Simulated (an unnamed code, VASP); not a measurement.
## ZnSe in two plane-wave programs

Wanted: the spread between two codes on one cell, functional and k mesh. The cell is generated by rule, not measured, and may not be a known phase. Of the first pair: The structure shown is the start of the unnamed-code relaxation below; VASP solves that cell, so the two are compared at the walk's first step.

Program: the unnamed code. Level of theory: plane waves, with VASP 6.6.1 beside it; LDA. Results are calculated unless marked as measured.

### 1. Set-up

The structure is trigonal, space group R3m (No. 160). The conventional cell has a = 4.031 Å, b = 4.031 Å, c = 9.990 Å, α = 90.00°, β = 90.00°, γ = 120.00°. Zn has 4 Se at 2.47 to 2.50 Å nearest. Se has 4 Zn at 2.47 to 2.50 Å nearest. Farther neighbours and most contacts between anions are not listed.

### 2. The unnamed code: relaxation, LDA

The unnamed code runs on its default PAW (the set named soft_2) files.

The two programs are compared at the cell with which this relaxation starts, whose forces are those of its first step.

input.yaml

```yaml
crystal:
  lattice:
    - [4.031, 0.0, 0.0]
    - [-2.0155, 3.4909484027, 0.0]
    - [0.0, 0.0, 9.989626573]
  atoms:
    - { symbol: Zn, position: [0.0, 0.0, 0.0] }
    - { symbol: Se, position: [0.0, 0.0, 0.25] }
    - { symbol: Zn, position: [0.3333333333, 0.6666666667, 0.3333333333] }
    - { symbol: Se, position: [0.3333333333, 0.6666666667, 0.5833333333] }
    - { symbol: Zn, position: [0.6666666667, 0.3333333333, 0.6666666667] }
    - { symbol: Se, position: [0.6666666667, 0.3333333333, 0.9166666667] }
kpoints:
  mp_grid: { grid: [6, 6, 4] }
scf:
  occupations: { method: fixed }
  max_iter: 120
hamiltonian:
  xc: lda
output: {}
relax:
  f_tol: 0.01
  max_steps: 40
  cell: { fix: [a, b, angles] }
```

Run with:

```
dft run input.yaml --threads 4 --pin off --max-ram 10240MiB --backend cpu --events-out ev --progress --plain --runs-dir out
```

Numbers of over 12 decimals in the logs are rounded to 6 here.

What it wrote:

```text
Engine: dft, x86_64-unknown-linux-gnu
Pseudopotentials: kind: paw
Pseudopotential: Zn, paw, valence charge 12, recommended cutoff 420 eV (normal), Zn.paw
Pseudopotential: Se, paw, valence charge 16, recommended cutoff 420 eV (normal), Se.paw
Functional definition: SPW92
  exchange = slater_x
  correlation = pw_c
Crystal: 6 atoms, lattice volume = 140.574 Å³
Basis set: ecut = 420 eV, 2769 PW (Γ)
Bands: 51, of which v1, the nominal top of the filled ones, is band 42 counted from 1 (41 counted from 0)
Symmetry: 18 space group operations
Space group: R3m (ITA 160), of the structure as read, at distance tolerance 5.2e-5 Å
k-points: 24 of 144 (time reversal used)
Non-local potential: Zn, projectors of the file, l = 0: 2, l = 1: 2, l = 2: 3, l = 3: 1
Non-local potential: Se, projectors of the file, l = 0: 2, l = 1: 2, l = 2: 3, l = 3: 1
PAW form: soft (Blöchl's): semilocal exchange-correlation on the pseudo side does not see the compensation charge
PAW frozen core: Zn, regenerated for the run's functional, and the local potential with it (the file was generated under x = pbe(κ = 0.804, μ = 0.219515), c = pbe(β = 0.066725))
PAW frozen core: Se, regenerated for the run's functional, and the local potential with it (the file was generated under x = pbe(κ = 0.804, μ = 0.219515), c = pbe(β = 0.066725))
PAW one-centre angular grid: Zn, 590 points (default); XC on 64 Gauss nodes
PAW one-centre angular grid: Se, 590 points (default); XC on 64 Gauss nodes
Initial density: superposition of atomic densities (neutral atoms: chi_scale 0, normalization atom), corrected by the library's trained network
Initial wavefunctions: pseudopotential atomic-orbital guess
Functional: x = slater, c = lda
SCF iter   1: F=—  HF=-25892.362812 eV  |F-HF|=—  |Δ(HF+E_count)|=         —  Δρ=5.27e-3  dr2=2.46e-2  ethr=1.77e-3  ⟨swp⟩=5.1  Hψ=4206  notcnv=0  defer=156
preconditioner: auto → Resta (q_TF=auto, 2.504 Å⁻¹)  ε∞=5.4  [insulator: Δε(μ)=0.864 eV  Ē_g=10.950 eV  n_scr=36 (ndim 8)  ℏωp=23.0 eV  f_vac=0.128  ε∞_Penn≈5.4]
SCF iter   2: F=—  HF=-25892.356527 eV  |F-HF|=—  |Δ(HF+E_count)|=   6.28e-3  Δρ=2.46e-3  dr2=7.08e-3  ethr=2.93e-5  ⟨swp⟩=2.0  Hψ=2046  notcnv=0  defer=162
SCF iter   3: F=—  HF=-25892.355598 eV  |F-HF|=—  |Δ(HF+E_count)|=   9.29e-4  Δρ=1.65e-3  dr2=1.95e-3  ethr=8.43e-6  ⟨swp⟩=2.0  Hψ=1760  notcnv=0  defer=114
automatic band count: iteration 3 solves 49 bands in place of 51: the levels show a gap, and the empty bands left out lie too high to hold charge; the band table lists the bands solved (type scf.n_extra_bands for more)
SCF iter   4: F=—  HF=-25892.354936 eV  |F-HF|=—  |Δ(HF+E_count)|=   6.62e-4  Δρ=3.09e-4  dr2=1.29e-4  ethr=2.32e-6  ⟨swp⟩=2.0  Hψ=1759  notcnv=0  defer=112
SCF iter   5: F=—  HF=-25892.354945 eV  |F-HF|=—  |Δ(HF+E_count)|=   9.58e-6  Δρ=1.18e-4  dr2=2.29e-5  ethr=1.53e-7  ⟨swp⟩=2.0  Hψ=1487  notcnv=0  defer=47
SCF iter   6: F=—  HF=-25892.354956 eV  |F-HF|=—  |Δ(HF+E_count)|=   1.09e-5  Δρ=1.93e-5  dr2=7.61e-7  ethr=2.72e-8  ⟨swp⟩=2.0  Hψ=1252  notcnv=0  defer=47
SCF iter   7: F=-25892.354957 eV  HF=-25892.354957 eV  |F-HF|=1.10e-8  |Δ(HF+E_count)|=   3.75e-7  Δρ=4.51e-6  dr2=3.06e-8  ethr=1.19e-10  ⟨swp⟩=4.2  Hψ=4321  notcnv=0
SCF 1 converged in 7 iterations: F = -25892.354957 eV  dr2 = 3.06e-8
  greatest PAW one-centre occupation: 1.000 electrons in one spin orbital (limit 2), on the Se atom at site 5 (counted from 0), in its partial waves of l = 2
relax step   1: F+E_penalty+E_count = -25892.35495665 eV  Δ(F+E_penalty+E_count) = +0.000e0 eV  max|allowed force component| = 4.417e-2 eV/Å  Δτ_max = 0.0000 Å  P = -4.882 GPa  Ω = 140.574 Å³  fix = [a, b, alpha, beta, gamma]  reactions: a -4.494, b -4.494 GPa  (7 SCF iters, dr2 threshold 1.00e-7 eV, accepted)
[...]
relax step   2: F+E_penalty+E_count = -25892.48035172 eV  Δ(F+E_penalty+E_count) = -1.254e-1 eV  max|allowed force component| = 5.136e-2 eV/Å  Δτ_max = 0.0239 Å  P = -2.416 GPa  Ω = 134.236 Å³  energy of the carried Pulay correction = +1.585e-3 eV  fix = [a, b, alpha, beta, gamma]  reactions: a -3.228, b -3.228 GPa  (7 SCF iters, dr2 threshold 6.00e-7 eV, accepted)
[...]
relax step   3: F+E_penalty+E_count = -25892.48234878 eV  Δ(F+E_penalty+E_count) = -1.997e-3 eV  max|allowed force component| = 5.907e-3 eV/Å  Δτ_max = 0.0002 Å  P = -2.035 GPa  Ω = 133.438 Å³  energy of the carried Pulay correction = +1.789e-3 eV  fix = [a, b, alpha, beta, gamma]  reactions: a -3.101, b -3.101 GPa  (5 SCF iters, dr2 threshold 6.00e-7 eV, accepted)
[...]
relax step   4: F+E_penalty+E_count = -25892.48237610 eV  Δ(F+E_penalty+E_count) = -2.732e-5 eV  max|allowed force component| = 4.167e-4 eV/Å  Δτ_max = 0.0012 Å  P = -2.097 GPa  Ω = 133.577 Å³  energy of the carried Pulay correction = +1.754e-3 eV  fix = [a, b, alpha, beta, gamma]  reactions: a -3.145, b -3.145 GPa  (5 SCF iters, dr2 threshold 2.27e-8 eV, accepted)
[...]
relax step   5: F+E_penalty+E_count = -25892.48077311 eV  Δ(F+E_penalty+E_count) = +1.603e-3 eV  max|allowed force component| = 1.415e-4 eV/Å  Δτ_max = 0.0000 Å  P = -2.098 GPa  Ω = 133.577 Å³  fix = [a, b, alpha, beta, gamma]  reactions: a -3.145, b -3.145 GPa  stress off target by 5.11e-3 GPa on what of the cell is left free  SCF on the basis re-selected at this cell (its energy is not comparable with the rows above)  (7 SCF iters)
basis re-selected at this cell: Δ(F+E_penalty+E_count) = +1.603e-3 eV, ΔP = -0.002 GPa vs the last step (what re-selecting the basis moved, of the pressure what is left beyond the Pulay correction that the steps carried, after the strain that the cell walked since its last selection, with what the two solves' SCF thresholds leave and, on support functions, any second-order correction that the steps lacked; it is no measure of the basis error at this ecutwfc). The dense FFT grid was sized anew with the basis: this SCF ran on 27×27×64 points, the steps before it on 27×27×72, so part of this shift can come from that change (see relax.cell in the input reference). [rest of the remark cut]
SCF converged after 7 iterations
Free energy (F): -25892.480773 eV
Harris-Foulkes:  -25892.480773 eV  (|F-HF|=3.64e-12)
Internal energy: -25892.480773 eV  (E = F + TS)
E sigma→0 (E₀):  -25892.480773 eV
Fermi energy:    6.890105 eV
--- Per-component energies (eV) ---
  E_band       = -1161.841615
  E_kinetic    = 753.980112
  E_local      = -13109.863335  (includes V_loc(G=0)·N_el)
  E_nonlocal   = 82.912661
  E_hartree    = 6060.889766
  E_xc         = -717.787454
  E_vxc        = -456.687988  (∫ρ·V_xc dr)
  E_paw        = -10749.939213  (= ΣΔE_a)
  E_vpaw       = -553.960066  (= ΣTr[D̂ρ^β])
  E_aug_tail   = -0.002813  (compensation charges beyond the density's cutoff)
  E_ewald      = -8223.994007
  E_core_change = 11.323511  (= ΣΔE_core)
  E_smearing   = -0.000000  (= −TS)
  E_closure    = 0.000000  (closes the sum)
  Σ components = -25892.480773   (vs F -25892.480773, Δ=0.00e0)
--- Forces (eV/Å), atoms counted from 1 ---
  atom   1  Zn    -0.00000000     0.00000000     0.00014148
  atom   2  Se     0.00000000    -0.00000000    -0.00014153
  atom   3  Zn     0.00000000     0.00000000     0.00014148
  atom   4  Se     0.00000000    -0.00000000    -0.00014153
  atom   5  Zn    -0.00000000     0.00000000     0.00014148
  atom   6  Se     0.00000000    -0.00000000    -0.00014153
  max |Σ_I F_I| component: 1.79e-7 eV/Å
--- Stress (GPa, compression-positive) ---
       -3.145079       0.000000       0.000000
        0.000000      -3.145079       0.000000
        0.000000       0.000000      -0.005110
  P = ⅓ Tr σ = -2.0984 GPa (-20.984 kbar)
--- Relaxed structure (4 steps of the walk, 4 accepted, 1 SCFs on fresh bases) ---
  F+E_penalty+E_count = -25892.48077311 eV   max|allowed force component| = 1.415e-4 eV/Å   (the final SCF, on the basis selected at the relaxed cell)
  cell:  # Å, volume = 133.5773 Å³
    - [4.031000, 0, 0]
    - [-2.015500, 3.490948, 0]
    - [0, 0, 9.492409]
  atoms:
    - { symbol: Zn, position: [-4.1338574056669973e-19, 0, -0.00225372] }
    - { symbol: Se, position: [4.1338574056669963e-19, 0, 0.252254] }
    - { symbol: Zn, position: [0.333333, 0.666667, 0.331080] }
    - { symbol: Se, position: [0.333333, 0.666667, 0.585587] }
    - { symbol: Zn, position: [0.666667, 0.333333, 0.664413] }
    - { symbol: Se, position: [0.666667, 0.333333, 0.918920] }
```

It took 10 s on 4 threads of Intel Xeon Platinum 8488C (Sapphire Rapids), shared host; peak memory 0.61 GiB.

The column dr2 measures how far the density is from self-consistency, as an energy; F and HF (Harris–Foulkes) agree once it is small.

### 3. VASP: single point, LDA, start cell, pair 1

The same cell, functional (in two slightly different forms) and mesh now go to VASP, with its own data sets.

Lines of VASP's logs that name or quote its potential files are left out.

INCAR

```
SYSTEM = ZnSe
PREC = Accurate
ENCUT = 400
EDIFF = 1E-06
NELM = 120
ISMEAR = 0
SIGMA = 0.01
LREAL = .FALSE.
ALGO = Normal
GGA = CA
NBANDS = 33
LORBIT = 11
LWAVE = .FALSE.
LCHARG = .FALSE.
ISIF = 2
LASPH = .TRUE.
GGA_COMPAT = .FALSE.
EFERMI = MIDGAP
KPAR = 2
```

POSCAR

```
ZnSe
1.0
    4.0310000000      0.0000000000      0.0000000000
   -2.0155000000      3.4909480000      0.0000000000
    0.0000000000      0.0000000000      9.9896270000
Zn Se
3 3
Direct
    0.0000000000      0.0000000000      0.0000000000
    0.3333333811      0.6666667622      0.3333333667
    0.6666666189      0.3333332378      0.6666666333
    0.0000000000      0.0000000000      0.2500000250
    0.3333333811      0.6666667622      0.5833332916
    0.6666666189      0.3333332378      0.9166666583
```

KPOINTS

```
Automatic mesh
0
Gamma
6 6 4
0 0 0
```

PAW data sets: Zn and Se (LDA family, release 64).

Run with:

```
mpirun -np 2 vasp_std
```

What it wrote:

```text
[banner, memory and clock lines left out]
running    2 mpi-ranks, on    1 nodes
 distrk:  each k-point on    1 cores,    2 groups
 distr:  one band on    1 cores,    1 groups

 POSCAR found type information on POSCAR ZnSe
 POSCAR found :  2 types and       6 ions
 LDA part: xc-table for (Slater(with rela. corr.)+CA(PZ))
 , standard interpolation
 POSCAR, INCAR and KPOINTS ok, starting setup
 FFT: planning ... GRIDC
 FFT: planning ... GRID_SOFT
 FFT: planning ... GRID
 WAVECAR not read
 entering main loop
       N       E                     dE             d eps       ncg     rms          rms(c)
DAV:   1     0.338304791633E+03    0.33830E+03   -0.21887E+04  1584   0.155E+03
DAV:   2     0.120660800055E+02   -0.32624E+03   -0.31824E+03  1666   0.349E+02
DAV:   3    -0.220408705663E+02   -0.34107E+02   -0.33869E+02  1912   0.117E+02
DAV:   4    -0.228518414230E+02   -0.81097E+00   -0.80957E+00  1813   0.183E+01
DAV:   5    -0.228597278672E+02   -0.78864E-02   -0.78835E-02  1907   0.171E+00    0.787E+00
DAV:   6    -0.219816388073E+02    0.87809E+00   -0.22783E+00  2138   0.345E+01    0.606E+00
DAV:   7    -0.219542062038E+02    0.27433E-01   -0.14303E+00  1687   0.622E+00    0.215E+00
DAV:   8    -0.219408712874E+02    0.13335E-01   -0.47150E-02  1958   0.239E+00    0.569E-01
DAV:   9    -0.219390798588E+02    0.17914E-02   -0.11210E-02  2038   0.150E+00    0.127E-01
DAV:  10    -0.219390763154E+02    0.35434E-05   -0.58076E-04  1913   0.302E-01    0.718E-02
DAV:  11    -0.219391040002E+02   -0.27685E-04   -0.15571E-04  2087   0.101E-01    0.115E-02
DAV:  12    -0.219390995136E+02    0.44866E-05   -0.46115E-05  2047   0.105E-01    0.463E-03
DAV:  13    -0.219390997794E+02   -0.26584E-06   -0.41706E-06  1621   0.226E-02
   1 F= -.21939100E+02 E0= -.21939100E+02  d E =0.000000E+00
```

(Continued in part 2 of 2.)

[Lines on the potential files, build, host, timing and source positions are cut from VASP's logs without a mark.]

[Logs are printed without paths, hosts, clocks, repeated set-up lines and the standing remarks that a program may print on its own settings, such as how far it seeks lower states.]

[Hosts, paths, dates, database ids (printed as entryN), source tags and the programs' standing remarks are cut or masked in the printed files.]

[VASP runs that did not converge can be left out without a line of their own.]
